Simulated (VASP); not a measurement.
Level of theory: PBE GGA, VASP's PBE PAW potentials (set 64) (plane waves; VASP).

A VASP calculation is set up with these files.

File KPOINTS:
```
Regular mesh
0
gamma
1 1 1
0 0 0
```

INCAR:
```
# general
SYSTEM     =Sr
PREC       =Normal
ENCUT      =300
LREAL      =Auto
ISYM       =0

# electronic loop
EDIFF      =1E-5
NELM       =100
NELMIN     =4
ALGO       =Fast

# smearing
ISMEAR     =-1
SIGMA      =0.0689

# functional
GGA        =PE

# ions
IBRION     =0
NSW        =50
ISIF       =2
POTIM      =1.5
TEBEG      =800
TEEND      =800
MDALGO     =2
SMASS      =0
RANDOM_SEED=248619 0 0

# output
LWAVE      =.FALSE.
LCHARG     =.FALSE.
```

File POSCAR:
```
Sr
1
    0.0000000000     9.1200000000     9.1200000000
    9.1200000000     0.0000000000     9.1200000000
    9.1200000000     9.1200000000     0.0000000000
Sr
27
Direct
  0.0000000000   0.0000000000   0.0000000000
  0.0000000000   0.0000000000   0.3333330000
  0.0000000000   0.0000000000   0.6666670000
  0.0000000000   0.3333330000   0.0000000000
  0.0000000000   0.3333330000   0.3333330000
  0.0000000000   0.3333330000   0.6666670000
  0.0000000000   0.6666670000   0.0000000000
  0.0000000000   0.6666670000   0.3333330000
  0.0000000000   0.6666670000   0.6666670000
  0.3333330000   0.0000000000   0.0000000000
  0.3333330000   0.0000000000   0.3333330000
  0.3333330000   0.0000000000   0.6666670000
  0.3333330000   0.3333330000   0.0000000000
  0.3333330000   0.3333330000   0.3333330000
  0.3333330000   0.3333330000   0.6666670000
  0.3333330000   0.6666670000   0.0000000000
  0.3333330000   0.6666670000   0.3333330000
  0.3333330000   0.6666670000   0.6666670000
  0.6666670000   0.0000000000   0.0000000000
  0.6666670000   0.0000000000   0.3333330000
  0.6666670000   0.0000000000   0.6666670000
  0.6666670000   0.3333330000   0.0000000000
  0.6666670000   0.3333330000   0.3333330000
  0.6666670000   0.3333330000   0.6666670000
  0.6666670000   0.6666670000   0.0000000000
  0.6666670000   0.6666670000   0.3333330000
  0.6666670000   0.6666670000   0.6666670000
```

POTCAR, in this order: Sr_sv (PBE.64 set). Program: vasp_gam.

Output of the run:

OUTCAR:
```
 ion  position               nearest neighbor table
   1  0.000  0.000  0.000-   2 4.30   3 4.30   4 4.30   6 4.30   7 4.30   8 4.30  10 4.30  12 4.30
                            16 4.30  19 4.30  20 4.30  22 4.30
   2  0.000  0.000  0.333-   1 4.30   4 4.30   5 4.30   8 4.30  10 4.30  11 4.30  17 4.30  20 4.30
                            23 4.30  21 4.30   9 4.30   3 4.30
   3  0.000  0.000  0.667-   1 4.30   6 4.30   7 4.30   9 4.30  12 4.30  18 4.30  19 4.30  21 4.30
                            24 4.30  11 4.30   5 4.30   2 4.30
   4  0.000  0.333  0.000-   1 4.30   2 4.30   5 4.30   6 4.30  10 4.30  13 4.30  15 4.30  22 4.30
                            23 4.30   9 4.30  25 4.30   7 4.30
   5  0.000  0.333  0.333-   2 4.30   4 4.30  11 4.30  13 4.30  14 4.30  23 4.30   3 4.30   7 4.30
                            24 4.30  26 4.30   6 4.30   8 4.30
   6  0.000  0.333  0.667-   1 4.30   3 4.30   4 4.30  12 4.30  15 4.30  22 4.30  24 4.30  14 4.30
                            27 4.30   5 4.30   8 4.30   9 4.30
   7  0.000  0.667  0.000-   1 4.30   3 4.30   8 4.30   9 4.30  16 4.30  18 4.30  19 4.30  25 4.30
                            26 4.30  13 4.30   5 4.30   4 4.30
   8  0.000  0.667  0.333-   1 4.30   2 4.30   7 4.30  16 4.30  17 4.30  20 4.30  26 4.30  14 4.30
                            27 4.30   6 4.30   5 4.30   9 4.30
   9  0.000  0.667  0.667-   3 4.30   7 4.30  18 4.30  21 4.30  25 4.30  27 4.30   4 4.30   2 4.30
                            15 4.30  17 4.30   6 4.30   8 4.30
  10  0.333  0.000  0.000-   1 4.30   2 4.30   4 4.30  11 4.30  12 4.30  13 4.30  15 4.30  16 4.30
                            17 4.30  21 4.30  25 4.30  19 4.30
  11  0.333  0.000  0.333-   2 4.30   5 4.30  10 4.30  13 4.30  14 4.30  17 4.30   3 4.30  18 4.30
                            19 4.30  26 4.30  20 4.30  12 4.30
  12  0.333  0.000  0.667-   1 4.30   3 4.30   6 4.30  10 4.30  15 4.30  16 4.30  18 4.30  14 4.30
                            27 4.30  20 4.30  21 4.30  11 4.30
  13  0.333  0.333  0.000-   4 4.30   5 4.30  10 4.30  11 4.30  14 4.30  15 4.30   7 4.30  18 4.30
                            19 4.30  24 4.30  22 4.30  16 4.30
  14  0.333  0.333  0.333-   5 4.30  11 4.30  13 4.30   6 4.30  12 4.30   8 4.30  16 4.30  20 4.30
                            22 4.30  15 4.30  17 4.30  23 4.30
  15  0.333  0.333  0.667-   4 4.30   6 4.30  10 4.30  12 4.30  13 4.30   9 4.30  21 4.30  17 4.30
                            18 4.30  14 4.30  23 4.30  24 4.30
  16  0.333  0.667  0.000-   1 4.30   7 4.30   8 4.30  10 4.30  12 4.30  17 4.30  18 4.30  14 4.30
                            27 4.30  22 4.30  25 4.30  13 4.30
  17  0.333  0.667  0.333-   2 4.30   8 4.30  10 4.30  11 4.30  16 4.30   9 4.30  25 4.30  14 4.30
                            18 4.30  23 4.30  15 4.30  26 4.30
  18  0.333  0.667  0.667-   3 4.30   7 4.30   9 4.30  12 4.30  16 4.30  13 4.30  11 4.30  15 4.30
                            17 4.30  24 4.30  26 4.30  27 4.30
  19  0.667  0.000  0.000-   1 4.30   3 4.30   7 4.30  20 4.30  21 4.30  22 4.30  24 4.30  25 4.30
                            26 4.30  11 4.30  13 4.30  10 4.30
  20  0.667  0.000  0.333-   1 4.30   2 4.30   8 4.30  19 4.30  22 4.30  23 4.30  26 4.30  14 4.30
...
```

**OSZICAR**
```
...
RMM:   5    -0.399527073434E+02   -0.60986E-04   -0.54735E-04   481   0.333E-02    0.124E-02
RMM:   6    -0.399527430780E+02   -0.35735E-04   -0.31581E-04   443   0.253E-02    0.854E-03
RMM:   7    -0.399527684099E+02   -0.25332E-04   -0.23394E-04   419   0.192E-02    0.323E-03
RMM:   8    -0.399527833193E+02   -0.14909E-04   -0.14260E-04   343   0.146E-02    0.269E-03
RMM:   9    -0.399527954260E+02   -0.12107E-04   -0.12349E-04   278   0.112E-02    0.291E-03
RMM:  10    -0.399528018850E+02   -0.64590E-05   -0.71762E-05   233   0.850E-03
     43 T=   824. E= -.39206863E+02 F= -.39952802E+02 E0= -.39658843E+02  EK= 0.27692E+01 SP= -.21E+01 SK= 0.52E-01
       N       E                     dE             d eps       ncg     rms          rms(c)
DAV:   1    -0.398651811069E+02    0.87614E-01   -0.30843E-02   380   0.222E+00    0.661E-02
RMM:   2    -0.398666945424E+02   -0.15134E-02   -0.15277E-02   396   0.201E-01    0.321E-02
RMM:   3    -0.398668703463E+02   -0.17580E-03   -0.21618E-03   509   0.783E-02    0.229E-02
RMM:   4    -0.398669489185E+02   -0.78572E-04   -0.79855E-04   502   0.450E-02    0.153E-02
RMM:   5    -0.398670077199E+02   -0.58801E-04   -0.52250E-04   477   0.330E-02    0.109E-02
RMM:   6    -0.398670414138E+02   -0.33694E-04   -0.29702E-04   448   0.252E-02    0.796E-03
RMM:   7    -0.398670645713E+02   -0.23157E-04   -0.21264E-04   425   0.188E-02    0.332E-03
RMM:   8    -0.398670787740E+02   -0.14203E-04   -0.13360E-04   350   0.145E-02    0.215E-03
RMM:   9    -0.398670894882E+02   -0.10714E-04   -0.11004E-04   278   0.110E-02    0.228E-03
RMM:  10    -0.398670953542E+02   -0.58660E-05   -0.65177E-05   238   0.837E-03
     44 T=   824. E= -.39206679E+02 F= -.39867095E+02 E0= -.39568062E+02  EK= 0.27683E+01 SP= -.22E+01 SK= 0.50E-01
       N       E                     dE             d eps       ncg     rms          rms(c)
DAV:   1    -0.397785401172E+02    0.88549E-01   -0.31778E-02   376   0.223E+00    0.591E-02
RMM:   2    -0.397803348313E+02   -0.17947E-02   -0.18100E-02   396   0.206E-01    0.263E-02
RMM:   3    -0.397805025091E+02   -0.16768E-03   -0.20598E-03   490   0.794E-02    0.191E-02
RMM:   4    -0.397805709426E+02   -0.68433E-04   -0.70337E-04   503   0.436E-02    0.120E-02
RMM:   5    -0.397806225458E+02   -0.51603E-04   -0.45777E-04   488   0.319E-02    0.103E-02
RMM:   6    -0.397806518602E+02   -0.29314E-04   -0.25456E-04   462   0.242E-02    0.837E-03
RMM:   7    -0.397806726866E+02   -0.20826E-04   -0.18751E-04   422   0.183E-02    0.343E-03
RMM:   8    -0.397806844020E+02   -0.11715E-04   -0.11307E-04   349   0.140E-02    0.213E-03
RMM:   9    -0.397806938904E+02   -0.94884E-05   -0.97693E-05   270   0.106E-02
     45 T=   823. E= -.39206526E+02 F= -.39780694E+02 E0= -.39476379E+02  EK= 0.27647E+01 SP= -.22E+01 SK= 0.47E-01
       N       E                     dE             d eps       ncg     rms          rms(c)
DAV:   1    -0.396911963543E+02    0.89488E-01   -0.30554E-02   398   0.222E+00    0.689E-02
RMM:   2    -0.396933184102E+02   -0.21221E-02   -0.21392E-02   400   0.220E-01    0.296E-02
RMM:   3    -0.396935109672E+02   -0.19256E-03   -0.23661E-03   494   0.850E-02    0.187E-02
RMM:   4    -0.396935881227E+02   -0.77156E-04   -0.79029E-04   502   0.454E-02    0.100E-02
RMM:   5    -0.396936458078E+02   -0.57685E-04   -0.51007E-04   495   0.336E-02    0.960E-03
RMM:   6    -0.396936798347E+02   -0.34027E-04   -0.29551E-04   461   0.254E-02    0.996E-03
RMM:   7    -0.396937032204E+02   -0.23386E-04   -0.21106E-04   414   0.193E-02    0.120E-02
RMM:   8    -0.396937173503E+02   -0.14130E-04   -0.13400E-04   344   0.150E-02    0.176E-02
RMM:   9    -0.396937277044E+02   -0.10354E-04   -0.10849E-04   306   0.116E-02    0.113E-02
RMM:  10    -0.396937341703E+02   -0.64659E-05   -0.68455E-05   271   0.935E-03
     46 T=   821. E= -.39206420E+02 F= -.39693734E+02 E0= -.39383834E+02  EK= 0.27584E+01 SP= -.23E+01 SK= 0.45E-01
       N       E                     dE             d eps       ncg     rms          rms(c)
DAV:   1    -0.396042170526E+02    0.89511E-01   -0.46553E-02   382   0.221E+00    0.813E-02
RMM:   2    -0.396057846262E+02   -0.15676E-02   -0.15897E-02   396   0.209E-01    0.324E-02
RMM:   3    -0.396059765197E+02   -0.19189E-03   -0.23633E-03   517   0.814E-02    0.183E-02
RMM:   4    -0.396060699911E+02   -0.93471E-04   -0.93596E-04   510   0.484E-02    0.906E-03
RMM:   5    -0.396061381219E+02   -0.68131E-04   -0.59763E-04   482   0.353E-02    0.100E-02
RMM:   6    -0.396061774069E+02   -0.39285E-04   -0.34466E-04   460   0.273E-02    0.101E-02
RMM:   7    -0.396062049625E+02   -0.27556E-04   -0.24923E-04   413   0.204E-02    0.148E-02
RMM:   8    -0.396062205801E+02   -0.15618E-04   -0.14800E-04   353   0.160E-02    0.140E-02
RMM:   9    -0.396062332259E+02   -0.12646E-04   -0.12809E-04   290   0.121E-02    0.143E-02
RMM:  10    -0.396062402505E+02   -0.70246E-05   -0.77803E-05   246   0.940E-03
     47 T=   818. E= -.39206243E+02 F= -.39606240E+02 E0= -.39291132E+02  EK= 0.27496E+01 SP= -.24E+01 SK= 0.43E-01
       N       E                     dE             d eps       ncg     rms          rms(c)
DAV:   1    -0.395158554941E+02    0.90378E-01   -0.30051E-02   344   0.221E+00    0.625E-02
RMM:   2    -0.395180098973E+02   -0.21544E-02   -0.21650E-02   399   0.217E-01    0.424E-02
RMM:   3    -0.395182002449E+02   -0.19035E-03   -0.23428E-03   488   0.841E-02    0.317E-02
RMM:   4    -0.395182760795E+02   -0.75835E-04   -0.79517E-04   512   0.459E-02    0.169E-02
RMM:   5    -0.395183347800E+02   -0.58700E-04   -0.52921E-04   489   0.336E-02    0.942E-03
RMM:   6    -0.395183688995E+02   -0.34120E-04   -0.30112E-04   456   0.253E-02    0.660E-03
RMM:   7    -0.395183934329E+02   -0.24533E-04   -0.22438E-04   420   0.192E-02    0.441E-03
RMM:   8    -0.395184090248E+02   -0.15592E-04   -0.14814E-04   351   0.148E-02    0.280E-03
RMM:   9    -0.395184211623E+02   -0.12138E-04   -0.12357E-04   283   0.113E-02    0.258E-03
RMM:  10    -0.395184282697E+02   -0.71075E-05   -0.77781E-05   243   0.865E-03
     48 T=   815. E= -.39206038E+02 F= -.39518428E+02 E0= -.39198346E+02  EK= 0.27387E+01 SP= -.25E+01 SK= 0.42E-01
       N       E                     dE             d eps       ncg     rms          rms(c)
DAV:   1    -0.394274230853E+02    0.90998E-01   -0.31055E-02   352   0.221E+00    0.952E-02
RMM:   2    -0.394301702658E+02   -0.27472E-02   -0.27719E-02   397   0.233E-01    0.460E-02
RMM:   3    -0.394303742159E+02   -0.20395E-03   -0.24618E-03   445   0.871E-02    0.255E-02
RMM:   4    -0.394304458610E+02   -0.71645E-04   -0.76865E-04   513   0.436E-02    0.115E-02
RMM:   5    -0.394305006693E+02   -0.54808E-04   -0.50731E-04   463   0.311E-02    0.927E-03
RMM:   6    -0.394305327791E+02   -0.32110E-04   -0.28980E-04   429   0.236E-02    0.847E-03
RMM:   7    -0.394305581402E+02   -0.25361E-04   -0.23871E-04   393   0.179E-02    0.845E-03
RMM:   8    -0.394305712506E+02   -0.13110E-04   -0.12837E-04   346   0.137E-02    0.861E-03
RMM:   9    -0.394305822146E+02   -0.10964E-04   -0.10947E-04   277   0.104E-02    0.187E-02
RMM:  10    -0.394305883027E+02   -0.60881E-05   -0.71861E-05   247   0.850E-03
     49 T=   811. E= -.39205938E+02 F= -.39430588E+02 E0= -.39105226E+02  EK= 0.27261E+01 SP= -.25E+01 SK= 0.41E-01
       N       E                     dE             d eps       ncg     rms          rms(c)
DAV:   1    -0.393403858021E+02    0.90196E-01   -0.50693E-02   388   0.220E+00    0.788E-02
RMM:   2    -0.393422579628E+02   -0.18722E-02   -0.18924E-02   399   0.226E-01    0.355E-02
RMM:   3    -0.393424768720E+02   -0.21891E-03   -0.27124E-03   524   0.883E-02    0.232E-02
RMM:   4    -0.393425758429E+02   -0.98971E-04   -0.99868E-04   515   0.517E-02    0.129E-02
RMM:   5    -0.393426503384E+02   -0.74495E-04   -0.65275E-04   501   0.379E-02    0.123E-02
RMM:   6    -0.393426927848E+02   -0.42446E-04   -0.36958E-04   467   0.290E-02    0.111E-02
RMM:   7    -0.393427221399E+02   -0.29355E-04   -0.26529E-04   447   0.219E-02    0.618E-03
RMM:   8    -0.393427395284E+02   -0.17388E-04   -0.16315E-04   396   0.171E-02    0.205E-03
RMM:   9    -0.393427536166E+02   -0.14088E-04   -0.14035E-04   309   0.129E-02    0.427E-03
RMM:  10    -0.393427614812E+02   -0.78646E-05   -0.85731E-05   252   0.100E-02
     50 T=   807. E= -.39205808E+02 F= -.39342761E+02 E0= -.39012156E+02  EK= 0.27123E+01 SP= -.26E+01 SK= 0.40E-01
```

**OUTCAR**
```
------------------------ aborting loop because EDIFF is reached ----------------------------------------
  FORCE on cell =-STRESS in cart. coord.  units (eV):
  Direction    XX          YY          ZZ          XY          YZ          ZX
  --------------------------------------------------------------------------------------
  Total        6.5542294      6.1118783      4.9731294      0.0105551     -0.3622930      0.4668256
  in kB        6.9217787      6.4546214      5.2520134      0.0111470     -0.3826098      0.4930043
  external PRESSURE =       6.2094712 kB  Pullay stress =       0.0000000 kB
  kinetic pressure (ideal gas correction) =      1.91 kB
  total pressure  =      8.12 kB
  Total+kin.     8.460       8.824       7.088       0.144      -0.339       0.234
  volume of cell :     1517.10
      direct lattice vectors                 reciprocal lattice vectors
     0.000000000  9.120000000  9.120000000    -0.054824561  0.054824561  0.054824561
     9.120000000  0.000000000  9.120000000     0.054824561 -0.054824561  0.054824561
     9.120000000  9.120000000  0.000000000     0.054824561  0.054824561 -0.054824561
 POSITION                                       TOTAL-FORCE (eV/Angst)
 -----------------------------------------------------------------------------------
      9.11506      9.02997      0.11053        -0.054877      0.088090     -0.203007
     12.30979     12.38879     18.15754        -0.252083     -0.489122      0.101503
      5.94404      5.93518      0.28064         0.107724      0.419399     -0.178731
     12.10690      9.16678      3.30318         0.007496     -0.128522     -0.400845
      6.25597      3.11338      3.15500        -0.683657     -0.396676     -0.106501
      8.85526      5.91228      3.06600         0.727771      0.438677     -0.050243
     15.06236     17.80950     14.95001         0.265432      0.269924      0.350106
      9.23851     12.02545     14.83940        -0.209412      0.006978      0.948242
     12.04298      6.00275      6.19459        -0.044254      0.017048     -0.250397
      0.30460      3.02831      3.16294        -0.363131      0.066944     -0.326665
     11.84185      6.12562     12.48839         0.498860     -0.077962     -0.494430
      6.34866      9.26968      3.20415        -0.206297     -0.036193     -0.351968
     12.05857     12.35470      6.29028         0.226644     -0.484546     -0.093325
      6.30438      5.96539      6.07162        -0.408550      0.170115      0.027152
      9.03436      9.14046      6.07782         0.301497      0.205393      0.114904
      6.10486      3.05366      8.98648         0.080311     -0.210581      0.032666
      8.95983      6.51897      8.98218         0.453256     -0.864201      0.370515
     12.32733      8.75424      9.26022        -0.111381      0.527095      0.023090
      9.10749     15.11414      6.13051        -0.204801      0.614655     -0.238795
     12.37161      9.14337     14.74351        -0.011478     -0.073412      0.801269
     15.46688     12.33341     15.10058        -0.472581     -0.144036      0.150213
      2.88115      6.24551      8.91616         0.375898      0.050004      0.240525
      6.18852      8.93487      9.10659        -0.568213      0.609105      0.054482
      8.96228     12.65639      8.93774         0.199485     -0.852674      0.539690
     14.95708     14.84031     11.97818         0.247915      0.345748     -0.012441
      9.11777      9.33126     12.12425        -0.102363     -0.353546     -0.278496
     12.09194     12.04565     12.38151         0.195156      0.283680     -0.771132
 -----------------------------------------------------------------------------------
    total drift:                               -0.005634      0.001386     -0.002622
  FREE ENERGIE OF THE ION-ELECTRON SYSTEM (eV)
  ---------------------------------------------------
  free  energy   TOTEN  =       -39.3427614812 eV

  energy  without entropy=      -38.6815505033  energy(sigma->0) =      -39.01215599
  ENERGY OF THE ELECTRON-ION-THERMOSTAT SYSTEM (eV)
  ---------------------------------------------------
% ion-electron   TOTEN  =       -39.342761  see above
  kinetic energy EKIN   =         2.712268
  kin. lattice  EKIN_LAT=         0.000000  (temperature  807.04 K)
  nose potential ES     =        -2.615043
  nose kinetic   EPS    =         0.039728
  ---------------------------------------------------
  total energy   ETOTAL =       -39.205808 eV
```
(Selected blocks of OUTCAR.)

### CONTCAR
```
Sr
   1.00000000000000
     0.0000000000000000    9.1199999999999992    9.1199999999999992
     9.1199999999999992    0.0000000000000000    9.1199999999999992
     9.1199999999999992    9.1199999999999992    0.0000000000000000
  Sr
    27
Direct
     0.0013951766050409    0.0107244263238800   -0.0112664836915157
    -0.0001895663632060   -0.0088521456934000    0.3586093760150065
     0.0148999975323808    0.0158718391143403    0.6358873670245738
     0.0199046443316009    0.3422860033826843   -0.0147752207083021
     0.0006804619407633    0.3452627789894485    0.3406985833268827
     0.0067447585958763    0.3294397040973780    0.6415319190045415
    -0.0297612842976127    0.6690169066327643   -0.0174425941311322
    -0.0336435580633431    0.6607706649915766    0.3522234191908776
     0.0084627820599769    0.6707688188885244    0.6497330334184307
     0.3227329158572104    0.0240804646764801    0.0093182579206808
     0.3712803703566360   -0.0019395034922239    0.3003881498525050
     0.3358101133918507    0.0155220219959554    0.6806024742196968
     0.3610969890320417    0.3286265589558903   -0.0064154636083302
     0.3142888508525430    0.3514585797733921    0.3398107005469067
     0.3390306956146981    0.3273971967455239    0.6632124892487452
     0.3253992184454460    0.6599608972773116    0.0094317556375338
     0.3586249191826679    0.6262631281063076    0.3561746882895933
     0.3117948189353619    0.7035804208932112    0.6481000451224544
     0.6654149185783705    0.0067900990593769   -0.0081622151558958
     0.6313195627991574   -0.0147063745289729    0.3712429191677953
     0.6560913237812570   -0.0003262880065609    0.6962558479963465
     0.6732737880352111    0.3043751497207983    0.0115405549063499
     0.6498319909277295    0.3486981448866038    0.3298681890264663
     0.6925355887047352    0.2874794545359280    0.6952261650588678
     0.6502966949267366    0.6630999709481307   -0.0230694617150315
     0.6764108606365500    0.6530021751852993    0.3467532760529247
     0.6762729676003199    0.6813489065403528    0.6445222279830282
```

At this cut-off the stress carries a Pulay error, which pulls relaxed volumes low.

The cell is a supercell, built from Sr (fcc). Its lattice is the typed one, not relaxed at this level. For a metal, 27 atoms with the Γ point alone are too coarse a sampling for converged energies, forces or pressures. The 50 steps are also too few to equilibrate: the potential energy is still rising at the end, so the last step's values are no thermal averages at 800 K.
